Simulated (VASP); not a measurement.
```yaml
crystal:
  lattice:
    - [0.00000, 2.75183, 2.75183]
    - [2.75183, 0.00000, 2.75183]
    - [2.75183, 2.75183, 0.00000]
  atoms:
    - { symbol: Mg, position: [0.00000, 0.00000, 0.00000] }
    - { symbol: Se, position: [0.50000, 0.50000, 0.50000] }
```

Computed with PBE GGA, VASP's PBE PAW potentials (set 64) (plane waves; VASP). Settings: 480 eV cut-off, 8×8×8 Γ-centred mesh, Gaussian smearing of 0.050 eV, potentials Mg Se.

Each row applies one change to this cell, which was relaxed at other settings and keeps the small stress of the first row; at a fixed cut-off the stress holds a Pulay part, so it need not integrate to ΔE exactly. Stress is in GPa, positive when the cell is compressed; gaps are those on the k-mesh, and 0.00 means metallic.

```
change                                    ΔE (meV/atom)    σxx    σyy    σzz  largest shear component, with its sign (GPa)  largest force (eV/Å)  gap (eV)
----------------------------------------  -------------  -----  -----  -----  --------------------------------------------  --------------------  --------
none                                                0.0   0.03   0.03   0.03                                          0.00                 0.000      1.75
biaxial strain of -3.0 % in the xz plane           19.8   5.49   2.20   5.49                                          0.00                 0.000      1.72
atom 2 (Se) moved by -0.100 Å along y               5.3  -0.03   0.86  -0.03                                          0.00                 0.221      1.76
uniaxial strain of +1.5 % along x                   1.5  -1.55  -0.47  -0.47                                          0.00                 0.000      1.66
biaxial strain of +1.5 % in the xz plane            4.0  -2.01  -0.97  -2.01                                          0.00                 0.000      1.64
uniaxial strain of -3.0 % along z                   7.7   1.13   1.13   4.18                                          0.00                 0.000      1.67
isotropic strain of +1.5 %                          7.5  -2.47  -2.47  -2.47                                          0.00                 0.000      1.68
uniaxial strain of +3.0 % along z                   5.9  -0.93  -0.93  -2.87                                          0.00                 0.000      1.58
atom 2 (Se) moved by -0.075 Å along x               3.0   0.49  -0.01  -0.01                                          0.00                 0.161      1.76
```

Failed runs are left out, and for metals the shear rows, which the mesh's noise covers.

The compound is MgSe in the rock salt structure.
